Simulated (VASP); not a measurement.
The input files of a VASP run:

### KPOINTS
```
Automatic mesh
0
Gamma
12 12 12
0 0 0
```

INCAR:
```
SYSTEM = Nb
PREC = Accurate
ENCUT = 400
EDIFF = 1E-6
NELM = 100
ALGO = Normal
LREAL = .FALSE.
LASPH = .TRUE.
ISMEAR = 1
SIGMA = 0.1
GGA = PE
LMAXMIX = 4
LWAVE = .FALSE.
LCHARG = .FALSE.
ISIF = 2
NBANDS = 5
```

### POSCAR
```
Nb
1
   -1.6500000000     1.6500000000     1.6500000000
    1.6500000000    -1.6500000000     1.6500000000
    1.6500000000     1.6500000000    -1.6500000000
Nb
1
Direct
  0.0000000000   0.0000000000   0.0000000000
```

POTCAR, in this order: Nb_sv (PBE.64 set). Program: vasp_std.

Output

standard output:
```
 POSCAR found type information on POSCAR Nb
 POSCAR found :  1 types and       1 ions
 Reading from existing POTCAR
 Reading from existing POTCAR
 LDA part: xc-table for (Slater+PW92), standard interpolation

 -----------------------------------------------------------------------------
|                                                                             |
|     EEEEEEE  RRRRRR   RRRRRR   OOOOOOO  RRRRRR      ###     ###     ###     |
|     E        R     R  R     R  O     O  R     R     ###     ###     ###     |
|     E        R     R  R     R  O     O  R     R     ###     ###     ###     |
|     EEEEE    RRRRRR   RRRRRR   O     O  RRRRRR       #       #       #      |
|     E        R   R    R   R    O     O  R   R                               |
|     E        R    R   R    R   O     O  R    R      ###     ###     ###     |
|     EEEEEEE  R     R  R     R  OOOOOOO  R     R     ###     ###     ###     |
|                                                                             |
|     The number of bands is not sufficient to hold all electrons. I am       |
|     sorry, but this calculation does not make sense. If you want to         |
|     calculate only selected states, you need to set either EFERMI or        |
|     EREF. EREF specifies around which energy states are supposed to be      |
|     calculated.                                                             |
|     I found NBANDS = 5, NELECT = 13.                                        |
|                                                                             |
|       ---->  I REFUSE TO CONTINUE WITH THIS SICK JOB ... BYE!!! <----       |
|                                                                             |
 -----------------------------------------------------------------------------
```

Read input and log: which fault does this run have?
A. POTIM is too large for the ionic optimiser
B. a metal was run with a tiny SIGMA on a coarse mesh
C. NBANDS is too small to hold all electrons
D. simple mixing (IMIX = 1) with AMIX above 1 overshoots

C, NBANDS is too small to hold all electrons. VASP stops with an error: The number of bands is not sufficient to hold all electrons. I am sorry, but this calculation does not make sense. If you want to calculate only selected states, you need to set either EFERMI or EREF. EREF specifies around which energy states are supposed to be calculated. I found NBANDS = 5, NELECT = 13. ----> I REFUSE TO CONTINUE WITH THIS SICK JOB ... BYE!!! <----

To mend it, remove NBANDS.

The mended run (PBE GGA, plane waves, VASP's PBE PAW potentials (set 64)) converges, and its OSZICAR ends with
```
   1 F= -.10225359E+02 E0= -.10225645E+02  d E =0.856554E-03
```

The compound is Nb in the bcc structure. The cell was not relaxed at this level.
